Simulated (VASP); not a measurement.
# ZrPbO3 (I4/mcm) in VASP: single point with LDA

Aim: the single point of ZrPbO3 with LDA.

Everything below comes from runs of VASP 6.6.1. Logs are shortened: lines on timing, memory, paths and dates and some standing lists are left out, and cuts for length are marked.

## Step 1: The cell of the first run

The structure is tetragonal, space group I4/mcm (No. 140). The conventional cell has a = 5.810 Å, b = 5.810 Å, c = 8.217 Å, α = 90.00°, β = 90.00°, γ = 90.00°. Within 3.7 Å of Pb (site symmetry -42m) lie 12 O at 2.81 to 3.01 Å and 8 Zr at 3.56 Å. Within 2.7 Å of Zr (site symmetry 4/m) lie 6 O at 2.05 to 2.06 Å. Within 3.1 Å of O (site symmetry m2m) lie 2 Zr at 2.06 Å and 4 Pb at 2.81 to 3.01 Å and 8 O at 2.91 Å. Within 2.7 Å of O (site symmetry 422) lie 2 Zr at 2.05 Å.

## Step 2: Single point, LDA (atoms displaced along a vibrational mode)

Contents of INCAR:

```
PREC = Accurate
ENCUT = 520
EDIFF = 1E-6
ISMEAR = 0
SIGMA = 0.02
LREAL = False
LASPH = True
NELM = 80
ALGO = Normal
ISIF = 2
LWAVE = False
LCHARG = False
NBANDS = 55
```

Contents of KPOINTS:

```
Automatic mesh
0
Gamma
  8 8 8
```

Contents of POSCAR:

```
ZrPbO3
1.0
    4.1084315570      4.1084315570      0.0000000000
    4.1084315570      0.0000000000      4.1084315570
    4.1084315570      0.0000000000     -4.1084315570
Pb Zr O
2 2 6
Direct
    0.0000000000      0.0000000000      0.0000000000
    0.0000000000      0.5000000000      0.5000000000
    0.5000000000      0.2500000000      0.7500000000
    0.5000000000      0.7500000000      0.2500000000
    0.5000000000      0.0170381322      0.0170381322
    0.5000000000      0.4829618678      0.4829618678
    0.0000000000      0.5000000000      0.0000000000
    0.0000000000      0.0000000000      0.5000000000
    0.5000000000     -0.0170381322      0.5170381322
    0.5000000000      0.5170381322     -0.0170381322
```

Potentials or basis: VASP PAW LDA potentials, release 64 (Pb_d, Zr_sv, O).

Started as:

```sh
$ cat potpaw_LDA.64/Pb_d/POTCAR potpaw_LDA.64/Zr_sv/POTCAR potpaw_LDA.64/O/POTCAR > POTCAR
$ mpirun -np 1 vasp_std > vasp.out
```

OUTCAR:

```text
PREC = Accurate
   ENCUT = 520
   EDIFF = 1E-6
   ISMEAR = 0
   LREAL = False
   LASPH = True
   NELM = 80
   ISIF = 2

 ion  position               nearest neighbor table
   1  0.000  0.000  0.000-   9 2.81  10 2.81   5 2.81   6 2.81   8 2.91   7 2.91   7 2.91   8 2.91
                            10 3.01   9 3.01   5 3.01   6 3.01   4 3.56   3 3.56   3 3.56   4 3.56
   2  0.000  0.500  0.500-   5 2.81   6 2.81   9 2.81  10 2.81   7 2.91   8 2.91   7 2.91   8 2.91
                             5 3.01   6 3.01  10 3.01   9 3.01   4 3.56   3 3.56   4 3.56   3 3.56
   3  0.500  0.250  0.750-   8 2.05   7 2.05   5 2.06   9 2.06  10 2.06   6 2.06   2 3.56   1 3.56
                             2 3.56   1 3.56   2 3.56   1 3.56   2 3.56   1 3.56
   4  0.500  0.750  0.250-   7 2.05   8 2.05   5 2.06   9 2.06  10 2.06   6 2.06   1 3.56   2 3.56
                             1 3.56   2 3.56   1 3.56   1 3.56   2 3.56   2 3.56
   5  0.500  0.017  0.017-   3 2.06   4 2.06   1 2.81   2 2.81   1 3.01   2 3.01
   6  0.500  0.483  0.483-   3 2.06   4 2.06   1 2.81   2 2.81   1 3.01   2 3.01
   7  0.000  0.500  0.000-   3 2.05   4 2.05   1 2.91   2 2.91   1 2.91   2 2.91
   8  0.000  0.000  0.500-   4 2.05   3 2.05   1 2.91   1 2.91   2 2.91   2 2.91
   9  0.500  0.983  0.517-   3 2.06   4 2.06   2 2.81   1 2.81   2 3.01   1 3.01
  10  0.500  0.517  0.983-   3 2.06   4 2.06   2 2.81   1 2.81   2 3.01   1 3.01

  LATTYP: Found a face centered cubic cell.
 ALAT       =     8.2168631140

  Lattice vectors:

 A1 = (   4.1084315570,   4.1084315570,   0.0000000000)
 A2 = (   4.1084315570,   0.0000000000,  -4.1084315570)
 A3 = (   0.0000000000,   4.1084315570,  -4.1084315570)

Analysis of symmetry for initial positions (statically):
=====================================================================
 Subroutine PRICEL returns:
 Original cell was already a primitive cell.

 Routine SETGRP: Setting up the symmetry group for a
 face centered cubic supercell.

 Subroutine GETGRP returns: Found 16 space group operations
 (whereof  8 operations were pure point group operations)
 out of a pool of 48 trial point group operations.

The static configuration has the point symmetry D_2d.
 The point group associated with its full space group is D_4h.

Analysis of symmetry for dynamics (positions and initial velocities):
=====================================================================
 Subroutine PRICEL returns:
 Original cell was already a primitive cell.

 Routine SETGRP: Setting up the symmetry group for a
 face centered cubic supercell.

 Subroutine GETGRP returns: Found 16 space group operations
 (whereof  8 operations were pure point group operations)
 out of a pool of 48 trial point group operations.

The dynamic configuration has the point symmetry D_2d.
 The point group associated with its full space group is D_4h.

 Subroutine INISYM returns: Found 16 space group operations
 (whereof  8 operations are pure point group operations),
 and found     1 'primitive' translations

----------------------------------------------------------------------------------------

                                     Primitive cell

  volume of cell :     138.6942

  direct lattice vectors                    reciprocal lattice vectors
     4.108431557  4.108431557  0.000000000     0.000000000  0.243401889  0.000000000
     4.108431557  0.000000000  4.108431557     0.121700944 -0.121700944  0.121700944
     4.108431557  0.000000000 -4.108431557     0.121700944 -0.121700944 -0.121700944

  length of vectors
     5.810199628  5.810199628  5.810199628     0.243401889  0.210792219  0.210792219

  position of ions in fractional coordinates (direct lattice)
     0.000000000  0.000000000  0.000000000
     0.000000000  0.500000000  0.500000000
     0.500000000  0.250000000  0.750000000
     0.500000000  0.750000000  0.250000000
     0.500000000  0.017038132  0.017038132
     0.500000000  0.482961868  0.482961868
     0.000000000  0.500000000  0.000000000
     0.000000000  0.000000000  0.500000000
     0.500000000  0.982961868  0.517038132
     0.500000000  0.517038132  0.982961868

  ion indices of the primitive-cell ions
   primitive index   ion index
                 1           1
                 2           2
                 3           3
                 4           4
                 5           5
                 6           6
                 7           7
                 8           8
                 9           9
                10          10

----------------------------------------------------------------------------------------

 KPOINTS: Automatic mesh

Automatic generation of k-mesh.
 Grid dimensions read from file:
 generate k-points for:    8    8    8

 Generating k-lattice:

  Cartesian coordinates                     Fractional coordinates (reciprocal lattice)
     0.000000000  0.030425236  0.000000000     0.125000000  0.000000000  0.000000000
     0.015212618 -0.015212618  0.015212618     0.000000000  0.125000000  0.000000000
     0.015212618 -0.015212618 -0.015212618     0.000000000  0.000000000  0.125000000

  Length of vectors
     0.030425236  0.026349027  0.026349027

  Shift w.r.t. Gamma in fractional coordinates (k-lattice)
     0.000000000  0.000000000  0.000000000

 Subroutine IBZKPT returns following result:
 ===========================================

 Found     59 irreducible k-points:

 Following reciprocal coordinates:
            Coordinates               Weight
  0.000000  0.000000  0.000000      1.000000
  0.125000  0.000000  0.000000      2.000000
  0.125000  0.125000  0.125000      4.000000
  0.250000  0.000000  0.000000      2.000000
  0.250000  0.250000  0.250000      4.000000
  0.375000  0.000000  0.000000      2.000000
[... 16 lines left out ...]
  0.250000  0.250000  0.500000     16.000000
 -0.375000  0.250000  0.000000      4.000000
 [... further k-points ...]
   k-points           NKPTS =     59   k-points in BZ     NKDIM =     59   number of bands    NBANDS=     55
   number of dos      NEDOS =    301   number of ions     NIONS =     10
   total plane-waves  NPLWV = 110592
   dimension x,y,z NGX =    48 NGY =   48 NGZ =   48
   dimension x,y,z NGXF=    96 NGYF=   96 NGZF=   96
   ions per type =               2   2   6
   NGX,Y,Z   is equivalent  to a cutoff of  13.73, 13.73, 13.73 a.u.
   NGXF,Y,Z  is equivalent  to a cutoff of  27.47, 27.47, 27.47 a.u.
 SYSTEM =  unknown system
   PREC   = accura    normal or accurate (medium, high low for compatibility)
   ISTART =      0    job   : 0-new  1-cont  2-samecut
   ICHARG =      2    charge: 1-file 2-atom 10-const
   ISPIN  =      1    spin polarized calculation?
   LNONCOLLINEAR =      F non collinear calculations
   LSORBIT =      F    spin-orbit coupling
   LASPH  =      T    aspherical Exc in radial PAW
   ENCUT  =  520.0 eV  38.22 Ry    6.18 a.u.  10.80 10.80 10.80*2*pi/ulx,y,z
   NELM   =     80;   NELMIN=  2; NELMDL= -5     # of ELM steps
   EDIFF  = 0.1E-05   stopping-criterion for ELM
   LREAL  =      F    real-space projection
   EDIFFG = 0.1E-04   stopping-criterion for IOM
   NSW    =      0    number of steps for IOM
   IBRION =     -1    ionic relax: 0-MD 1-quasi-New 2-CG
   NFREE  =      0    steps in history (QN), initial steepest desc. (CG)
   ISIF   =      2    stress and relaxation
   ISYM   =      2    0-nonsym 1-usesym 2-fastsym
   POTIM  = 0.5000    time-step for ionic-motion
   TEBEG  =    0.0;   TEEND  =   0.0 temperature during run
   PSTRESS=    0.0 pullay stress
   NELECT =      88.0000    total number of electrons
   NUPDOWN=      -1.0000    fix difference up-down
   EMIN   =  10.00;   EMAX   =-10.00  energy-range for DOS
   EFERMI =   0.00;   METHOD = LEGACY
   ISMEAR =     0;   SIGMA  =   0.02  broadening in eV -4-tet -1-fermi 0-gaus
   EFERMI_NEDOS =   21; number of points for ismear=-14 and -15
   IALGO  =     38    algorithm
   IMIX   =      4    mixing-type and parameters
     AMIX     =   0.40;   BMIX     =  1.00
     AMIX_MAG =   1.60;   BMIX_MAG =  1.00
  volume/ion in A,a.u.               =      13.87        93.60
  Fermi-wavevector in a.u.,A,eV,Ry     =   1.406748  2.658368 26.925116  1.978940
  Thomas-Fermi vector in A             =   2.529077
   LORBIT       =      0    0 simple, 1 ext, 2 COOP (PROOUT), +10 PAW based schemes
   GGA     = CA    functional components
   LHFCALC =     F    Hartree Fock is set to
   AEXX    =    0.0000 exact exchange contribution
   IVDW    =     0    specifies the selected vdW correction
   LEPSILON=     F    determine dielectric tensor
   LRPA    =     F    only Hartree local field effects (RPA)
 non-spin polarized calculation
 Gauss-broadening in eV      SIGMA  =   0.02
  energy-cutoff  :      520.00
  volume of cell :      138.69
 maximum number of plane-waves:      3752
 NGX is ok and might be reduce to    48
   NGX = 21   NGY = 21   NGZ = 21

 number of electron      88.0000000 magnetization

 Free energy of the ion-electron system (eV)
  ---------------------------------------------------
  ext. energy  EPLUGINS =         0.00000000
  ---------------------------------------------------
  free energy    TOTEN  =       -86.40194308 eV

  energy without entropy =      -86.40194308  energy(sigma->0) =      -86.40194308

 E-fermi :   5.7720     XC(G=0): -11.6214

 val. band max:        5.5724774567   @ k =   0.5000   0.0000   0.0000
 cond. band min:       7.8823656330   @ k =   0.5000   0.5000   0.5000
 fundamental gap:      2.3098881763
 Fermi energy:         5.7719691112

 k-point     1 :       0.0000    0.0000    0.0000
  band No.  band energies     occupation
      1     -40.9405      2.00000
      2     -40.9264      2.00000
      3     -19.6518      2.00000
      4     -19.6382      2.00000
      5     -19.6382      2.00000
      6     -19.3468      2.00000
[... 47 lines left out ...]
     54      12.7087      0.00000
     55      12.9016      0.00000

 k-point     2 :       0.1250    0.0000    0.0000
  band No.  band energies     occupation
      1     -40.9398      2.00000
      2     -40.9270      2.00000
      3     -19.6395      2.00000
      4     -19.6395      2.00000
      5     -19.6074      2.00000
      6     -19.3980      2.00000
[... 47 lines left out ...]
     54      12.6707      0.00000
     55      12.6931      0.00000

 k-point     3 :       0.1250    0.1250    0.1250
  band No.  band energies     occupation
      1     -40.9398      2.00000
      2     -40.9270      2.00000
      3     -19.6531      2.00000
      4     -19.6395      2.00000
      5     -19.5945      2.00000
      6     -19.3891      2.00000
[... 1152 lines left out ...]
 k-point    23 :       0.2500    0.2500    0.5000
  band No.  band energies     occupation
      1     -40.9351      2.00000
      2     -40.9317      2.00000
      3     -19.6170      2.00000
      4     -19.6129      2.00000
      5     -19.6041      2.00000
      6     -19.3890      2.00000
[... 47 lines left out ...]
     54      11.8131      0.00000
     55      11.8294      0.00000

 k-point    24 :      -0.3750    0.2500    0.0000
  band No.  band energies     occupation
      1     -40.9344      2.00000
      2     -40.9325      2.00000
      3     -19.6705      2.00000
      4     -19.6065      2.00000
      5     -19.6046      2.00000
      6     -19.3790      2.00000
[... 47 lines left out ...]
     54      12.1149      0.00000
     55      12.1602      0.00000

 [... further k-points ...]

------------------------ aborting loop because EDIFF is reached ----------------------------------------

  FORCE on cell =-STRESS in cart. coord.  units (eV):
  Direction    XX          YY          ZZ          XY          YZ          ZX
  --------------------------------------------------------------------------------------
  -------------------------------------------------------------------------------------
  Total        0.0308605      0.4203000      0.0308605      0.0000000      0.0000000      0.0000000
  in kB        0.3564962      4.8552524      0.3564962      0.0000000      0.0000000      0.0000000
  external PRESSURE =       1.8560816 kB  Pullay stress =       0.0000000 kB

 VOLUME and BASIS-vectors are now :
 -----------------------------------------------------------------------------
  energy-cutoff  :      520.00
  volume of cell :      138.69
      direct lattice vectors                 reciprocal lattice vectors
     4.108431557  4.108431557  0.000000000     0.000000000  0.243401889  0.000000000
     4.108431557  0.000000000  4.108431557     0.121700944 -0.121700944  0.121700944
     4.108431557  0.000000000 -4.108431557     0.121700944 -0.121700944 -0.121700944

 POSITION                                       TOTAL-FORCE (eV/Angst)
 -----------------------------------------------------------------------------------
      0.00000      0.00000      0.00000         0.000000      0.000000     -0.000000
      4.10843      0.00000      0.00000         0.000000      0.000000     -0.000000
      6.16265      2.05422     -2.05422         0.000000      0.000000     -0.000000
      6.16265      2.05422      2.05422         0.000000      0.000000     -0.000000
      2.19422      2.05422      0.00000         0.269678      0.000000     -0.000000
      6.02265      2.05422      0.00000        -0.269678      0.000000     -0.000000
      2.05422      0.00000      2.05422         0.000000      0.000000     -0.000000
      2.05422      0.00000     -2.05422         0.000000      0.000000     -0.000000
      8.21686      2.05422      1.91422         0.000000      0.000000     -0.269678
      8.21686      2.05422     -1.91422         0.000000     -0.000000      0.269678
 -----------------------------------------------------------------------------------
    total drift:                               -0.000000      0.000000      0.000000

  FREE ENERGIE OF THE ION-ELECTRON SYSTEM (eV)
  ---------------------------------------------------
  free  energy   TOTEN  =       -86.4019430774 eV

  energy  without entropy=      -86.4019430774  energy(sigma->0) =      -86.40194308
```

It took 13 min on 1 thread of Intel Xeon Platinum 8259CL at 2.50GHz (Skylake/Cascade Lake), shared host; peak memory 0.5 GiB.

What came out:

| Property | Result |
| --- | --- |
| Free energy | -86.4019 eV |
| Pressure | 0.2 GPa |
| Largest force | 0.270 eV/Å |
| Band gap on the k mesh | 2.31 eV |

Forces in eV/Å, atoms in the order of the input:
```
Pb   0.000  0.000  0.000
Pb   0.000  0.000  0.000
Zr   0.000  0.000  0.000
Zr   0.000  0.000  0.000
O    0.270  0.000  0.000
O   -0.270  0.000  0.000
O    0.000  0.000  0.000
O    0.000  0.000  0.000
O    0.000  0.000 -0.270
O    0.000  0.000  0.270
```

Caveat: the cell differs from its parent crystal (atoms displaced along a vibrational mode); spin-orbit coupling is left out, which moves the levels of the heavy elements. A k mesh can miss the band edges.
